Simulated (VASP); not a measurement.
Calculation: AM05 GGA, VASP's PBE PAW potentials (set 64) (plane waves; VASP).

VASP ran on this input.

File POSCAR:
```
ZnO
1.0
  1.6250000000  -2.8145830000   0.0000000000
  1.6250000000   2.8145830000   0.0000000000
  0.0000000000   0.0000000000   5.2100000000
Zn O
2 2
Cart
  1.6250000000  -0.9381962097   2.6050000000
  1.6250000000   0.9381962097   0.0000000000
  1.6250000000  -0.9381962097   4.5952200000
  1.6250000000   0.9381962097   1.9902200000
```

KPOINTS:
```
kpoints
0
gamma
 7 7 4
```

### INCAR
```
! general
SYSTEM =ZnO
PREC   =Accurate
ENCUT  =520
LREAL  =.FALSE.   ! projection in real space or not
LASPH  =.TRUE.   ! aspherical one-centre terms

! electronic loop
EDIFF  =1E-6
NELM   =100   ! most electronic steps
ALGO   =Normal   ! blocked Davidson
LMAXMIX=4

! smearing
ISMEAR =0   ! Gaussian
SIGMA  =0.05   ! width (eV)

! functional
GGA    =AM

! ions
IBRION =2   ! conjugate gradients
NSW    =60   ! most ionic steps
ISIF   =3   ! ions, shape and volume
EDIFFG =-0.02   ! ionic stop

! output
LWAVE  =.FALSE.
LCHARG =.FALSE.
```

POTCAR, in this order: Zn O (PBE.64 set). Program: vasp_std.

The run wrote:

**OSZICAR**
```
       N       E                     dE             d eps       ncg     rms          rms(c)
DAV:   1     0.285948213334E+03    0.28595E+03   -0.18844E+04  1056   0.235E+03
DAV:   2     0.960828824653E+01   -0.27634E+03   -0.26626E+03  1134   0.442E+02
DAV:   3    -0.207660850852E+02   -0.30374E+02   -0.30150E+02  1260   0.155E+02
DAV:   4    -0.213627421088E+02   -0.59666E+00   -0.59618E+00  1152   0.231E+01
DAV:   5    -0.213672723434E+02   -0.45302E-02   -0.45300E-02  1224   0.195E+00    0.145E+01
DAV:   6    -0.185005981442E+02    0.28667E+01   -0.10046E+01  1888   0.703E+01    0.931E+00
DAV:   7    -0.186355575834E+02   -0.13496E+00   -0.22869E+00  1106   0.180E+01    0.547E+00
DAV:   8    -0.186524439240E+02   -0.16886E-01   -0.72083E-01  1596   0.855E+00    0.170E+00
DAV:   9    -0.185967034227E+02    0.55741E-01   -0.15729E-01  1654   0.730E+00    0.346E-01
DAV:  10    -0.185997712080E+02   -0.30678E-02   -0.53298E-02  1108   0.175E+00    0.163E-01
DAV:  11    -0.185997284765E+02    0.42732E-04   -0.20640E-03  1456   0.782E-01    0.458E-02
DAV:  12    -0.185997894591E+02   -0.60983E-04   -0.27987E-04  1332   0.373E-01    0.293E-02
DAV:  13    -0.185997916092E+02   -0.21501E-05   -0.44566E-05  1220   0.143E-01    0.128E-02
DAV:  14    -0.185997939624E+02   -0.23532E-05   -0.17501E-05  1152   0.417E-02    0.650E-03
DAV:  15    -0.185997934211E+02    0.54129E-06   -0.21554E-06   896   0.137E-02
   1 F= -.18599793E+02 E0= -.18599793E+02  d E =-.185998E+02
       N       E                     dE             d eps       ncg     rms          rms(c)
DAV:   1    -0.186004596721E+02   -0.66571E-03   -0.80806E-02  1056   0.281E+00    0.188E-01
DAV:   2    -0.186001169400E+02    0.34273E-03   -0.39915E-03  1406   0.968E-01    0.742E-02
DAV:   3    -0.186000614866E+02    0.55453E-04   -0.87053E-05  1498   0.211E-01    0.440E-02
DAV:   4    -0.186000402357E+02    0.21251E-04   -0.52727E-05  1220   0.752E-02    0.883E-03
DAV:   5    -0.186000397152E+02    0.52051E-06   -0.55594E-06  1092   0.227E-02
   2 F= -.18600040E+02 E0= -.18600040E+02  d E =-.246294E-03
       N       E                     dE             d eps       ncg     rms          rms(c)
DAV:   1    -0.186006778807E+02   -0.63764E-03   -0.10765E-01  1056   0.324E+00    0.216E-01
DAV:   2    -0.186002264240E+02    0.45146E-03   -0.52720E-03  1406   0.111E+00    0.855E-02
DAV:   3    -0.186001522519E+02    0.74172E-04   -0.11483E-04  1492   0.243E-01    0.506E-02
DAV:   4    -0.186001239440E+02    0.28308E-04   -0.70318E-05  1216   0.871E-02    0.102E-02
DAV:   5    -0.186001232661E+02    0.67788E-06   -0.74886E-06  1098   0.264E-02
   3 F= -.18600123E+02 E0= -.18600123E+02  d E =-.329845E-03
       N       E                     dE             d eps       ncg     rms          rms(c)
DAV:   1    -0.186008037195E+02   -0.67978E-03   -0.39251E-02  1056   0.188E+00    0.162E-01
DAV:   2    -0.186004610477E+02    0.34267E-03   -0.15310E-03  1316   0.689E-01    0.858E-02
DAV:   3    -0.186003368271E+02    0.12422E-03   -0.88153E-05  1496   0.168E-01    0.380E-02
DAV:   4    -0.186003111529E+02    0.25674E-04   -0.49451E-05  1446   0.925E-02    0.530E-03
DAV:   5    -0.186003118137E+02   -0.66073E-06   -0.90724E-06  1116   0.328E-02
   4 F= -.18600312E+02 E0= -.18600312E+02  d E =-.188548E-03
       N       E                     dE             d eps       ncg     rms          rms(c)
DAV:   1    -0.186049818688E+02   -0.46707E-02   -0.35304E-01  1056   0.559E+00    0.489E-01
DAV:   2    -0.186018231392E+02    0.31587E-02   -0.13666E-02  1322   0.205E+00    0.257E-01
DAV:   3    -0.186007045943E+02    0.11185E-02   -0.79955E-04  1502   0.505E-01    0.114E-01
DAV:   4    -0.186004740736E+02    0.23052E-03   -0.44780E-04  1446   0.278E-01    0.159E-02
DAV:   5    -0.186004800968E+02   -0.60233E-05   -0.81567E-05  1122   0.986E-02    0.896E-03
DAV:   6    -0.186004801077E+02   -0.10853E-07   -0.22575E-06   708   0.523E-02
   5 F= -.18600480E+02 E0= -.18600480E+02  d E =-.356842E-03
```

File OUTCAR:
```
------------------------ aborting loop because EDIFF is reached ----------------------------------------
  FORCE on cell =-STRESS in cart. coord.  units (eV):
  Direction    XX          YY          ZZ          XY          YZ          ZX
  --------------------------------------------------------------------------------------
  Total        0.0498605      0.0498605      0.0480390      0.0000000     -0.0000000      0.0000000
  in kB        1.6764132      1.6764137      1.6151712      0.0000000     -0.0000000      0.0000000
  external PRESSURE =       1.6559994 kB  Pullay stress =       0.0000000 kB
  volume of cell :       47.65
      direct lattice vectors                 reciprocal lattice vectors
     1.621038719 -2.807721857 -0.000000000     0.308444206 -0.178080318 -0.000000000
     1.621038719  2.807721857  0.000000000     0.308444206  0.178080318  0.000000000
    -0.000000000 -0.000000000  5.234899735     0.000000000 -0.000000000  0.191025626
  FREE ENERGIE OF THE ION-ELECTRON SYSTEM (eV)
  ---------------------------------------------------
  free  energy   TOTEN  =       -18.6004801077 eV

  energy  without entropy=      -18.6004801077  energy(sigma->0) =      -18.60048011

 reached required accuracy - stopping structural energy minimisation
```
(Selected blocks of OUTCAR.)

CONTCAR:
```
ZnO
   1.00000000000000
     1.6210387188194264   -2.8077218565281767   -0.0000000000000000
     1.6210387188194264    2.8077218565281767    0.0000000000000000
    -0.0000000000000000   -0.0000000000000000    5.2348997347985309
  Zn              O
     2     2
Direct
     0.6666669999999968    0.3333330000000032    0.5016369934094579
     0.3333330000000032    0.6666669999999968    0.0016369934094579
     0.6666669999999968    0.3333330000000032    0.8803630065905400
     0.3333330000000032    0.6666669999999968    0.3803630065905400
```

The compound is ZnO in the wurtzite structure. This run relaxes it. Symmetry was kept, so distortions that lower it aren't found. The start is a generated cell, not one relaxed before.
